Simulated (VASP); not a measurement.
Level of theory: PBEsol GGA, VASP's PBE PAW potentials (set 64) (plane waves; VASP).

The input files of a VASP run:

### KPOINTS
```
Regular mesh
0
G
 4 4 4
0 0 0
```

POSCAR:
```
ZrMnF6
5.8486130
  0.0000000000   0.7071067961   0.7071067961
  0.7071067961   0.0000000000   0.7071067961
  0.7071067961   0.7071067961   0.0000000000
Zr Mn F
1 1 6
Cartesian
  0.7074992404   0.7052711468   0.7120798782
  0.0054935127  -0.0179470776   0.0001272792
  0.3648105382   0.7161782692   0.7066775823
  1.0572575962   0.7123676707   0.6952132598
  0.6988661735   0.3574728910   0.7046906122
  0.7043172598   1.0554749800   0.6999805738
  0.7063600913   0.7127594078   0.3671623754
  0.7051424534   0.7081702847   1.0638153047
```

**INCAR**
```
# general
SYSTEM  = ZrMnF6
PREC    = Accurate
ENCUT   = 400
LREAL   = .FALSE.
LASPH   = .TRUE.   # aspherical one-centre terms

# electronic loop
EDIFF   = 1E-6   # SCF stop (eV)
NELM    = 100   # most electronic steps
ALGO    = Normal
LMAXMIX = 4

# smearing
ISMEAR  = -1   # Fermi-Dirac
SIGMA   = 0.02   # width (eV)

# functional
GGA     = PS   # PBEsol

# spin
ISPIN   = 2   # spin-polarised

# ions
ISIF    = 2   # forces and stress, cell fixed

# output
LWAVE   = .FALSE.
LCHARG  = .FALSE.
LORBIT  = 11
```

POTCAR, in this order: Zr_sv Mn_pv F (PBE.64 set). Program: vasp_std. The INCAR's line for the spin-polarised start is left out here.

At this cut-off the stress carries a Pulay error, which pulls relaxed volumes low. The run has a spin-polarised start. Other spin orders were not tried in this run.

Question: Predict the energy per atom (σ→0), cell moment, pressure, largest force.

Answer: 
```yaml
energy per atom (σ→0): -675.9 kJ/mol-atom
cell_moment: 5.00 μB
pressure: -102.3 kbar
largest_force: 0.926 eV/Å
```

File OSZICAR:
```
...
DAV:   9    -0.560390621203E+02   -0.80048E-01   -0.39934E-02  7568   0.149E+00    0.563E-01
DAV:  10    -0.560389885574E+02    0.73563E-04   -0.22419E-02  6762   0.816E-01    0.345E-01
DAV:  11    -0.560399807893E+02   -0.99223E-03   -0.23662E-03  7390   0.391E-01    0.104E-01
DAV:  12    -0.560401748896E+02   -0.19410E-03   -0.20248E-04  7076   0.978E-02    0.337E-02
DAV:  13    -0.560402454619E+02   -0.70572E-04   -0.39536E-05  6946   0.402E-02    0.214E-02
DAV:  14    -0.560402558971E+02   -0.10435E-04   -0.96206E-06  6422   0.204E-02    0.762E-03
DAV:  15    -0.560402565150E+02   -0.61782E-06   -0.15811E-06  4904   0.873E-03
   1 F= -.56040257E+02 E0= -.56040257E+02  d E =-.119032E-11  mag=     5.0000
```

The structure comes from a computed database's ZrMnF6 entry; how it stands against other phases isn't given here. The cell was not relaxed at this level, atoms are displaced from their ideal sites.
